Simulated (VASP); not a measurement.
# WC6O6 in VASP: further runs

The runs below take WC6O6 through relaxation of the atoms, with PBE+D3(BJ), PBE+TS.

Everything below comes from runs of VASP 6.6.1. Logs are shortened: lines on timing, memory, paths and dates and some standing lists are left out, and cuts for length are marked.

## 1. The molecule as given

The cell holds a molecule in a box, 13 atoms: a = 15.000 Å, b = 15.300 Å, c = 15.600 Å, α = 90.00°, β = 90.00°, γ = 90.00°.

## 2. Relaxation of the atoms, PBE+D3(BJ)

Contents of INCAR:

```
SYSTEM = WC6O6
ALGO = Fast
EDIFF = 1E-7
EDIFFG = -0.005
ENCUT = 520
GGA = PE
IBRION = 2
ISIF = 2
ISMEAR = 0
IVDW = 12
LASPH = .TRUE.
LCHARG = .FALSE.
LREAL = .FALSE.
LWAVE = .FALSE.
NELM = 60
NSW = 40
PREC = Accurate
SIGMA = 0.01
```

Contents of KPOINTS:

```
k-points
0
G
  1 1 1
  0 0 0
```

Contents of POSCAR:

```
WC6O6
1.0
   15.0000000000      0.0000000000      0.0000000000
    0.0000000000     15.3000000000      0.0000000000
    0.0000000000      0.0000000000     15.6000000000
W C O
1 6 6
Direct
    0.5000000000      0.5000000000      0.5000000000
    0.6373333300      0.5000000000      0.5000000000
    0.3626666700      0.5000000000      0.5000000000
    0.5000000000      0.6346405200      0.5000000000
    0.5000000000      0.3653594800      0.5000000000
    0.5000000000      0.5000000000      0.6320512800
    0.5000000000      0.5000000000      0.3679487200
    0.7140000000      0.5000000000      0.5000000000
    0.2860000000      0.5000000000      0.5000000000
    0.5000000000      0.7098039200      0.5000000000
    0.5000000000      0.2901960800      0.5000000000
    0.5000000000      0.5000000000      0.7057692300
    0.5000000000      0.5000000000      0.2942307700
```

Potentials or basis: VASP PAW PBE potentials, release 64 (W_sv, C, O).

Run with:

```bash
> cat potpaw_PBE.64/W_sv/POTCAR potpaw_PBE.64/C/POTCAR potpaw_PBE.64/O/POTCAR > POTCAR
> mpirun -np 4 vasp_gam > vasp.out
```

OUTCAR:

```text
SYSTEM = WC6O6
   EDIFF = 1E-7
   EDIFFG = -0.005
   ENCUT = 520
   GGA = PE
   IBRION = 2
   ISIF = 2
   ISMEAR = 0
   IVDW = 12
   LASPH = .TRUE.
   LREAL = .FALSE.
   NELM = 60
   NSW = 40
   PREC = Accurate
 IVDW          = 12

 ion  position               nearest neighbor table
   1  0.500  0.500  0.500-   2 2.06   3 2.06   4 2.06   5 2.06   6 2.06   7 2.06
   2  0.637  0.500  0.500-   8 1.15   1 2.06
   3  0.363  0.500  0.500-   9 1.15   1 2.06
   4  0.500  0.635  0.500-  10 1.15   1 2.06
   5  0.500  0.365  0.500-  11 1.15   1 2.06
   6  0.500  0.500  0.632-  12 1.15   1 2.06
   7  0.500  0.500  0.368-  13 1.15   1 2.06
   8  0.714  0.500  0.500-   2 1.15
   9  0.286  0.500  0.500-   3 1.15
  10  0.500  0.710  0.500-   4 1.15
  11  0.500  0.290  0.500-   5 1.15
  12  0.500  0.500  0.706-   6 1.15
  13  0.500  0.500  0.294-   7 1.15

  LATTYP: Found a simple orthorhombic cell.
 ALAT       =    15.0000000000
 B/A-ratio  =     1.0200000000
 C/A-ratio  =     1.0400000000

  Lattice vectors:

 A1 = (  15.0000000000,   0.0000000000,   0.0000000000)
 A2 = (   0.0000000000,  15.3000000000,   0.0000000000)
 A3 = (   0.0000000000,   0.0000000000,  15.6000000000)

Analysis of symmetry for initial positions (statically):
=====================================================================
 Subroutine PRICEL returns:
 Original cell was already a primitive cell.

 Routine SETGRP: Setting up the symmetry group for a
 simple orthorhombic supercell.

 Subroutine GETGRP returns: Found  8 space group operations
 (whereof  8 operations were pure point group operations)
 out of a pool of  8 trial point group operations.

The static configuration has the point symmetry D_2h.

Analysis of symmetry for dynamics (positions and initial velocities):
=====================================================================
 Subroutine PRICEL returns:
 Original cell was already a primitive cell.

 Routine SETGRP: Setting up the symmetry group for a
 simple orthorhombic supercell.

 Subroutine GETGRP returns: Found  8 space group operations
 (whereof  8 operations were pure point group operations)
 out of a pool of  8 trial point group operations.

The dynamic configuration has the point symmetry D_2h.

 Subroutine INISYM returns: Found  8 space group operations
 (whereof  8 operations are pure point group operations),
 and found     1 'primitive' translations

----------------------------------------------------------------------------------------

                                     Primitive cell

  volume of cell :    3580.2000

  direct lattice vectors                    reciprocal lattice vectors
    15.000000000  0.000000000  0.000000000     0.066666667  0.000000000  0.000000000
     0.000000000 15.300000000  0.000000000     0.000000000  0.065359477  0.000000000
     0.000000000  0.000000000 15.600000000     0.000000000  0.000000000  0.064102564

  length of vectors
    15.000000000 15.300000000 15.600000000     0.066666667  0.065359477  0.064102564

  position of ions in fractional coordinates (direct lattice)
     0.500000000  0.500000000  0.500000000
     0.637333330  0.500000000  0.500000000
     0.362666670  0.500000000  0.500000000
     0.500000000  0.634640520  0.500000000
     0.500000000  0.365359480  0.500000000
     0.500000000  0.500000000  0.632051280
     0.500000000  0.500000000  0.367948720
     0.714000000  0.500000000  0.500000000
     0.286000000  0.500000000  0.500000000
     0.500000000  0.709803920  0.500000000
     0.500000000  0.290196080  0.500000000
     0.500000000  0.500000000  0.705769230
     0.500000000  0.500000000  0.294230770

  ion indices of the primitive-cell ions
   primitive index   ion index
                 1           1
                 2           2
                 3           3
                 4           4
                 5           5
                 6           6
                 7           7
                 8           8
                 9           9
                10          10
                11          11
                12          12
                13          13

----------------------------------------------------------------------------------------

 KPOINTS: k-points

Automatic generation of k-mesh.
 Grid dimensions read from file:
 generate k-points for:    1    1    1

 Generating k-lattice:

  Cartesian coordinates                     Fractional coordinates (reciprocal lattice)
     0.066666667  0.000000000  0.000000000     1.000000000  0.000000000  0.000000000
     0.000000000  0.065359477  0.000000000     0.000000000  1.000000000  0.000000000
     0.000000000  0.000000000  0.064102564     0.000000000  0.000000000  1.000000000

  Length of vectors
     0.066666667  0.065359477  0.064102564

  Shift w.r.t. Gamma in fractional coordinates (k-lattice)
     0.000000000  0.000000000  0.000000000

 Subroutine IBZKPT returns following result:
 ===========================================

 Found      1 irreducible k-points:

 Following reciprocal coordinates:
            Coordinates               Weight
  0.000000  0.000000  0.000000      1.000000
   k-points           NKPTS =      1   k-points in BZ     NKDIM =      1   number of bands    NBANDS=     44
   number of dos      NEDOS =    301   number of ions     NIONS =     13
   total plane-waves  NPLWV = ******
   dimension x,y,z NGX =   112 NGY =  120 NGZ =  120
   dimension x,y,z NGXF=   224 NGYF=  240 NGZF=  240
   ions per type =               1   6   6
   NGX,Y,Z   is equivalent  to a cutoff of  12.41, 13.04, 12.79 a.u.
   NGXF,Y,Z  is equivalent  to a cutoff of  24.83, 26.08, 25.58 a.u.
 SYSTEM =  WC6O6
   PREC   = accura    normal or accurate (medium, high low for compatibility)
   ISTART =      0    job   : 0-new  1-cont  2-samecut
   ICHARG =      2    charge: 1-file 2-atom 10-const
   ISPIN  =      1    spin polarized calculation?
   LNONCOLLINEAR =      F non collinear calculations
   LSORBIT =      F    spin-orbit coupling
   LASPH  =      T    aspherical Exc in radial PAW
   ENCUT  =  520.0 eV  38.22 Ry    6.18 a.u.  27.89 28.45 29.01*2*pi/ulx,y,z
   NELM   =     60;   NELMIN=  2; NELMDL= -5     # of ELM steps
   EDIFF  = 0.1E-06   stopping-criterion for ELM
   LREAL  =      F    real-space projection
   EDIFFG = -.5E-02   stopping-criterion for IOM
   NSW    =     40    number of steps for IOM
   IBRION =      2    ionic relax: 0-MD 1-quasi-New 2-CG
   NFREE  =      1    steps in history (QN), initial steepest desc. (CG)
   ISIF   =      2    stress and relaxation
   ISYM   =      2    0-nonsym 1-usesym 2-fastsym
   POTIM  = 0.5000    time-step for ionic-motion
   TEBEG  =    0.0;   TEEND  =   0.0 temperature during run
   PSTRESS=    0.0 pullay stress
   NELECT =      74.0000    total number of electrons
   NUPDOWN=      -1.0000    fix difference up-down
   EMIN   =  10.00;   EMAX   =-10.00  energy-range for DOS
   EFERMI =   0.00;   METHOD = LEGACY
   ISMEAR =     0;   SIGMA  =   0.01  broadening in eV -4-tet -1-fermi 0-gaus
   EFERMI_NEDOS =   21; number of points for ismear=-14 and -15
   IALGO  =     68    algorithm
   IMIX   =      4    mixing-type and parameters
     AMIX     =   0.40;   BMIX     =  1.00
     AMIX_MAG =   1.60;   BMIX_MAG =  1.00
  volume/ion in A,a.u.               =     275.40      1858.49
  Fermi-wavevector in a.u.,A,eV,Ry     =   0.449279  0.849015  2.746360  0.201852
  Thomas-Fermi vector in A             =   1.429263
   LORBIT       =      0    0 simple, 1 ext, 2 COOP (PROOUT), +10 PAW based schemes
   GGA     = PE    functional components
   LHFCALC =     F    Hartree Fock is set to
   AEXX    =    0.0000 exact exchange contribution
   IVDW    =    12    specifies the selected vdW correction
   LEPSILON=     F    determine dielectric tensor
   LRPA    =     F    only Hartree local field effects (RPA)
 conjugate gradient relaxation of ions
 non-spin polarized calculation
 RMM-DIIS sequential band-by-band and
 Gauss-broadening in eV      SIGMA  =   0.01
  energy-cutoff  :      520.00
  volume of cell :     3580.20
 maximum number of plane-waves:     48187
 NGX is ok and might be reduce to   112
   NGX = 55   NGY = 57   NGZ = 59

--------------------------------------- Ionic step        1  -------------------------------------------

 number of electron      73.9999989 magnetization

 Free energy of the ion-electron system (eV)
  ---------------------------------------------------
  ext. energy  EPLUGINS =         0.00000000
  ---------------------------------------------------
  free energy    TOTEN  =      -107.02692588 eV

  energy without entropy =     -107.02692588  energy(sigma->0) =     -107.02692588

------------------------ aborting loop because EDIFF is reached ----------------------------------------

 Edisp (eV)   -0.51410

 E8    (eV) :    -0.1933

  FORCE on cell =-STRESS in cart. coord.  units (eV):
  Direction    XX          YY          ZZ          XY          YZ          ZX
  --------------------------------------------------------------------------------------
  -------------------------------------------------------------------------------------
  Total       1.70342     1.70485     1.70247    -0.00000     0.00000     0.00000
  in kB       0.76230     0.76294     0.76187    -0.00000     0.00000     0.00000
  external pressure =        0.76 kB  Pullay stress =        0.00 kB

 VOLUME and BASIS-vectors are now :
 -----------------------------------------------------------------------------
  energy-cutoff  :      520.00
  volume of cell :     3580.20
      direct lattice vectors                 reciprocal lattice vectors
    15.000000000  0.000000000  0.000000000     0.066666667  0.000000000  0.000000000
     0.000000000 15.300000000  0.000000000     0.000000000  0.065359477  0.000000000
     0.000000000  0.000000000 15.600000000     0.000000000  0.000000000  0.064102564
[... 362 lines left out ...]
      5.44583      7.65000      7.80000        -0.040148      0.000000      0.000000
      7.50000      9.70411      7.80000        -0.000000      0.043945      0.000000
      7.50000      5.59589      7.80000         0.000000     -0.043945      0.000000
      7.50000      7.65000      9.85415         0.000000      0.000000      0.038460
      7.50000      7.65000      5.74585         0.000000      0.000000     -0.038460
     10.71410      7.65000      7.80000        -0.041132      0.000000      0.000000
      4.28590      7.65000      7.80000         0.041132      0.000000      0.000000
      7.50000     10.86408      7.80000         0.000000     -0.044986      0.000000
      7.50000      4.43592      7.80000         0.000000      0.044986      0.000000
      7.50000      7.65000     11.01408         0.000000      0.000000     -0.039651
      7.50000      7.65000      4.58592         0.000000      0.000000      0.039651
 -----------------------------------------------------------------------------------
    total drift:                                0.000000      0.000000      0.000000

  FREE ENERGIE OF THE ION-ELECTRON SYSTEM (eV)
  ---------------------------------------------------
  free  energy   TOTEN  =      -107.5723714674 eV

  energy  without entropy=     -107.5723714674  energy(sigma->0) =     -107.57237147

--------------------------------------- Ionic step        9  -------------------------------------------

 number of electron      73.9999988 magnetization

 Free energy of the ion-electron system (eV)
  ---------------------------------------------------
  ext. energy  EPLUGINS =         0.00000000
  ---------------------------------------------------
  free energy    TOTEN  =      -107.05794343 eV

  energy without entropy =     -107.05794343  energy(sigma->0) =     -107.05794343

 E-fermi :  -6.1687     XC(G=0):  -0.7675

 val. band max:       -6.2284888057   @ k =   0.0000   0.0000   0.0000
 cond. band min:      -2.7323340296   @ k =   0.0000   0.0000   0.0000
 fundamental gap:      3.4961547762
 Fermi energy:        -6.1687001235

 k-point     1 :       0.0000    0.0000    0.0000
  band No.  band energies     occupation
      1     -77.9630      2.00000
      2     -42.3645      2.00000
      3     -42.3645      2.00000
      4     -42.3644      2.00000
      5     -28.5695      2.00000
      6     -28.5516      2.00000
[... 62 lines left out ...]
 POSITION                                       TOTAL-FORCE (eV/Angst)
 -----------------------------------------------------------------------------------
      7.50000      7.65000      7.80000         0.000000     -0.000000      0.000000
      9.55436      7.65000      7.80000        -0.002299     -0.000000     -0.000000
      5.44564      7.65000      7.80000         0.002299     -0.000000      0.000000
      7.50000      9.70433      7.80000         0.000000     -0.002528      0.000000
      7.50000      5.59567      7.80000         0.000000      0.002528      0.000000
      7.50000      7.65000      9.85434         0.000000      0.000000     -0.002317
      7.50000      7.65000      5.74566        -0.000000     -0.000000      0.002317
     10.71393      7.65000      7.80000        -0.002429     -0.000000     -0.000000
      4.28607      7.65000      7.80000         0.002429      0.000000      0.000000
      7.50000     10.86389      7.80000         0.000000     -0.002432      0.000000
      7.50000      4.43611      7.80000         0.000000      0.002432     -0.000000
      7.50000      7.65000     11.01391         0.000000      0.000000     -0.002527
      7.50000      7.65000      4.58609        -0.000000      0.000000      0.002527
 -----------------------------------------------------------------------------------
    total drift:                                0.000000      0.000000      0.000000

  FREE ENERGIE OF THE ION-ELECTRON SYSTEM (eV)
  ---------------------------------------------------
  free  energy   TOTEN  =      -107.5724173381 eV

  energy  without entropy=     -107.5724173381  energy(sigma->0) =     -107.57241734

 reached required accuracy - stopping structural energy minimisation
```

Wall time 16 min (4 MPI ranks of Intel Xeon Platinum 8488C (Sapphire Rapids), shared host); peak memory 1 GiB.

Results:

| Property | Result |
| --- | --- |
| Free energy | -107.5724 eV |
| Energy gained by relaxing | 2.4 meV/atom |
| Ionic steps | 9 |
| Gap between the frontier levels | 3.50 eV |
| Dispersion energy per atom | -0.040 eV |

Forces in eV/Å, atoms in the order of the input:
```
W    0.000  0.000  0.000
C   -0.002  0.000  0.000
C    0.002  0.000  0.000
C    0.000 -0.003  0.000
C    0.000  0.003  0.000
C    0.000  0.000 -0.002
C    0.000  0.000  0.002
O   -0.002  0.000  0.000
O    0.002  0.000  0.000
O    0.000 -0.002  0.000
O    0.000  0.002  0.000
O    0.000  0.000 -0.003
O    0.000  0.000  0.003
```

Step by step:
```
step  energy change (eV)  largest force (eV/Å)  pressure (GPa)
   1              0.0000                1.1490            0.08
   2              2.4741                8.3512           -0.65
   3             -0.0313                0.0320           -0.02
   4             -0.0313                0.0103           -0.02
   5             -0.0313                0.0300           -0.01
   6             -0.0314                0.0237           -0.01
   7             -0.0314                0.0182           -0.01
   8             -0.0313                0.0450           -0.02
   9             -0.0314                0.0025           -0.01
```

Final structure:
```
W C O
1.0
    15.00000    0.00000    0.00000
     0.00000   15.30000    0.00000
     0.00000    0.00000   15.60000
W C O
1 6 6
Direct
  0.50000 0.50000 0.50000
  0.63696 0.50000 0.50000
  0.36304 0.50000 0.50000
  0.50000 0.63427 0.50000
  0.50000 0.36573 0.50000
  0.50000 0.50000 0.63169
  0.50000 0.50000 0.36831
  0.71426 0.50000 0.50000
  0.28574 0.50000 0.50000
  0.50000 0.71006 0.50000
  0.50000 0.28994 0.50000
  0.50000 0.50000 0.70602
  0.50000 0.50000 0.29398
```

Caveat: the standard files for N, O and F lose accuracy on very short bonds; spin-orbit coupling is left out, which moves the levels of the heavy elements.

## 3. Relaxation of the atoms, PBE+TS

Contents of INCAR:

```
SYSTEM = WC6O6
PREC = Accurate ; ENCUT = 520
EDIFF = 1E-6 ; ISMEAR = 0
SIGMA = 0.01 ; LREAL = .FALSE.
LASPH = .TRUE. ; NELM = 100
ALGO = Normal ; ISIF = 2
LWAVE = .FALSE. ; LCHARG = .FALSE.
GGA = PE ; IVDW = 2
IBRION = 2 ; NSW = 60
EDIFFG = -0.01
```

Contents of KPOINTS:

```
Automatic mesh
0
G
  1 1 1
  0 0 0
```

POSCAR is that of step 2.

Potentials or basis: VASP PAW PBE potentials, release 64 (W_sv, C, O).

Run with:

```bash
> cat potpaw_PBE.64/W_sv/POTCAR potpaw_PBE.64/C/POTCAR potpaw_PBE.64/O/POTCAR > POTCAR
> mpirun -np 4 vasp_gam > vasp.out
```

It took 11 min on 4 MPI ranks of Intel Xeon Platinum 8488C (Sapphire Rapids), shared host; peak memory 0.99 GiB.

It converged, with:

```yaml
Free_energy: -107.2436 eV
Energy_gained_by_relaxing: 2.4 meV/atom
Ionic_steps: 9
Gap_between_the_frontier_levels: 3.49 eV
Hirshfeld_charges: W +0.22; C +0.06; O -0.09 e
Dispersion_energy_per_atom: -0.014 eV
```

The path:
```csv
step,energy change (eV),largest force (eV/Å),pressure (GPa)
1,0.0000,1.1211,0.09
2,2.4502,8.3218,-0.64
3,-0.0313,0.0401,-0.01
4,-0.0313,0.0152,0.00
5,-0.0313,0.0340,0.00
6,-0.0314,0.0257,-0.01
7,-0.0314,0.0143,-0.01
8,-0.0310,0.1480,-0.02
9,-0.0314,0.0020,-0.01
```

Final structure:
```yaml
crystal:
  lattice:
    - [15.00000, 0.00000, 0.00000]
    - [0.00000, 15.30000, 0.00000]
    - [0.00000, 0.00000, 15.60000]
  atoms:
    - { symbol: W, position: [0.50000, 0.50000, 0.50000] }
    - { symbol: C, position: [0.63710, 0.50000, 0.50000] }
    - { symbol: C, position: [0.36290, 0.50000, 0.50000] }
    - { symbol: C, position: [0.50000, 0.63441, 0.50000] }
    - { symbol: C, position: [0.50000, 0.36559, 0.50000] }
    - { symbol: C, position: [0.50000, 0.50000, 0.63182] }
    - { symbol: C, position: [0.50000, 0.50000, 0.36818] }
    - { symbol: O, position: [0.71441, 0.50000, 0.50000] }
    - { symbol: O, position: [0.28559, 0.50000, 0.50000] }
    - { symbol: O, position: [0.50000, 0.71020, 0.50000] }
    - { symbol: O, position: [0.50000, 0.28980, 0.50000] }
    - { symbol: O, position: [0.50000, 0.50000, 0.70616] }
    - { symbol: O, position: [0.50000, 0.50000, 0.29384] }
```

Levels at points of the mesh, in eV from the valence-band top:
```tsv
k point	band 34	band 35	band 36	band 37	band 38	band 39	band 40	band 41
(0.00, 0.00, 0.00)	-3.73	0.00	0.00	0.00	3.49	3.49	3.49	4.01
```

Caveat: the standard files for N, O and F lose accuracy on very short bonds; spin-orbit coupling is left out, which moves the levels of the heavy elements.
